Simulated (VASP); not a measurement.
Level of theory: LDA (Ceperley-Alder, Perdew-Zunger), VASP's LDA PAW potentials (set 64) (plane waves; VASP).

VASP ran on this input.

POSCAR:
```
ZnSe
1.0
  0.0000000000   2.8228972691   2.8228972691
  2.8228972691   0.0000000000   2.8228972691
  2.8228972691   2.8228972691   0.0000000000
Zn Se
1 1
direct
  0.0000000000   0.0000000000   0.0000000000
  0.2500000000   0.2500000000   0.2500000000
```

KPOINTS:
```
Automatic mesh
0
Gamma
7 7 7
0 0 0
```

INCAR:
```
ALGO = Normal
LASPH = T
NSW = 30   # most ionic steps
EDIFFG = -0.001   # ionic stop
EDIFF = 1E-8   # SCF stop (eV)
ENCUT = 400
LREAL = F   # projection in real space or not
LCHARG = F
SYSTEM = ZnSe
NELM = 100
ISMEAR = 0
LMAXMIX = 4
SIGMA = 0.05   # width (eV)
IBRION = 1
PREC = Accurate
LWAVE = F
ISIF = 2
```

POTCAR, in this order: Zn Se (LDA.64 set). Program: vasp_std.

Output of the run:

File OSZICAR:
```
       N       E                     dE             d eps       ncg     rms          rms(c)
DAV:   1     0.772744701898E+02    0.77274E+02   -0.77444E+03   528   0.130E+03
DAV:   2    -0.278807931317E+01   -0.80063E+02   -0.77106E+02   545   0.254E+02
DAV:   3    -0.761885764172E+01   -0.48308E+01   -0.48091E+01   620   0.653E+01
DAV:   4    -0.766479917764E+01   -0.45942E-01   -0.45914E-01   585   0.681E+00
DAV:   5    -0.766505928909E+01   -0.26011E-03   -0.26011E-03   600   0.482E-01    0.510E+00
DAV:   6    -0.738593770946E+01    0.27912E+00   -0.72070E-01   723   0.303E+01    0.384E+00
DAV:   7    -0.736159569711E+01    0.24342E-01   -0.18797E-01   545   0.465E+00    0.157E+00
DAV:   8    -0.735752022246E+01    0.40755E-02   -0.32926E-03   743   0.724E-01    0.429E-01
DAV:   9    -0.735695027192E+01    0.56995E-03   -0.93257E-04   585   0.304E-01    0.620E-02
DAV:  10    -0.735696442648E+01   -0.14155E-04   -0.81584E-05   575   0.106E-01    0.172E-02
DAV:  11    -0.735696319351E+01    0.12330E-05   -0.69122E-06   711   0.545E-02    0.400E-03
DAV:  12    -0.735696323605E+01   -0.42538E-07   -0.17354E-06   590   0.107E-02    0.194E-03
DAV:  13    -0.735696323469E+01    0.13583E-08   -0.71092E-08   561   0.321E-03
   1 F= -.73569632E+01 E0= -.73569632E+01  d E =-.735696E+01
```

**OUTCAR**
```
------------------------ aborting loop because EDIFF is reached ----------------------------------------
  FORCE on cell =-STRESS in cart. coord.  units (eV):
  Direction    XX          YY          ZZ          XY          YZ          ZX
  --------------------------------------------------------------------------------------
  Total       -0.7440886     -0.7440886     -0.7440886      0.0000000      0.0000000     -0.0000000
  in kB      -26.4984236    -26.4984236    -26.4984236      0.0000000      0.0000000     -0.0000000
  external PRESSURE =     -26.4984236 kB  Pullay stress =       0.0000000 kB
  volume of cell :       44.99
      direct lattice vectors                 reciprocal lattice vectors
     0.000000000  2.822897269  2.822897269    -0.177122988  0.177122988  0.177122988
     2.822897269  0.000000000  2.822897269     0.177122988 -0.177122988  0.177122988
     2.822897269  2.822897269  0.000000000     0.177122988  0.177122988 -0.177122988
  FREE ENERGIE OF THE ION-ELECTRON SYSTEM (eV)
  ---------------------------------------------------
  free  energy   TOTEN  =        -7.3569632347 eV

  energy  without entropy=       -7.3569632347  energy(sigma->0) =       -7.35696323

 reached required accuracy - stopping structural energy minimisation
```
(Selected blocks of OUTCAR.)

The compound is ZnSe in the zinc blende structure. This cell is one point of a volume scan, at 1.04 of the reference volume. The start is the result of an earlier pass.
